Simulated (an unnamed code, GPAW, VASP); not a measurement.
# One structure in several programs: BeCo (Pm-3m, 2 atoms in the cell)

Self-consistent single point, at a second geometry (lattice scaled by 0.98). First geometry:

```xyz
2
Lattice="2.5718 0.0000 0.0000 0.0000 2.5718 0.0000 0.0000 0.0000 2.5718" Properties=species:S:1:pos:R:3 pbc="T T T"
Be     0.0000     0.0000     0.0000
Co     1.2859     1.2859     1.2859
```
Moments meant for the start (each program seeds them in its own way; μB, in the order of the atoms Be Co): 0.0 3.0.

Shared settings, as the unnamed code writes them: kpoints.mp_grid.grid = 9 9 9; scf.occupations.method = fermi_dirac; scf.occupations.width = 0.0073 Ry. Potentials and cutoffs stand in the table.

```
code                                                    model  ΔF from the first geometry (meV/atom)  pressure (GPa)  size of the net moment (μB/atom)   cutoff
------  -----------------------------------------------------  -------------------------------------  --------------  --------------------------------  -------
GPAW    PBEsol, GPAW PAW datasets PBEsol (made by gpaw-setup)                                   21.7           14.40                              0.13   850 eV
unnamed                       PBEsol, PAW files made with PBE                                   17.2           12.91                              0.13  default
VASP               PBEsol, VASP's PBE PAW potentials (set 64)                                   17.4           13.03                              0.12   300 eV
```

On the unnamed code's run: the moments shrank to a small part of their start, a low-spin state that need not be the lowest. The program warned that a starting moment was not kept.

The spread over the programs that give each value: ΔF from the first geometry within 4.5 meV/atom; pressure within 1.49 GPa; size of the net moment within 0.01 μB/atom.

The unnamed code's pressure is given at a fixed set of plane waves, as the other plane-wave codes print theirs; with its correction for the finite basis it is 13.01 GPa. In the pressure, GPAW (by 1.38) lies more than 1 GPa from the median of the plane-wave programs.

VASP's run is marked for a possible Pulay error in its stress at this cutoff; no cutoff test was made.

The starting cell comes from a database of computed structures (which also holds hypothetical and non-ambient phases and stackings), without a prior relaxation at this level. For this run, on top of that: lattice scaled by 0.98.

Left out of this page: Quantum ESPRESSO, ABINIT, Elk, FLEUR and SIESTA (not drawn, or without a comparable value).

Keys are those of the unnamed code.
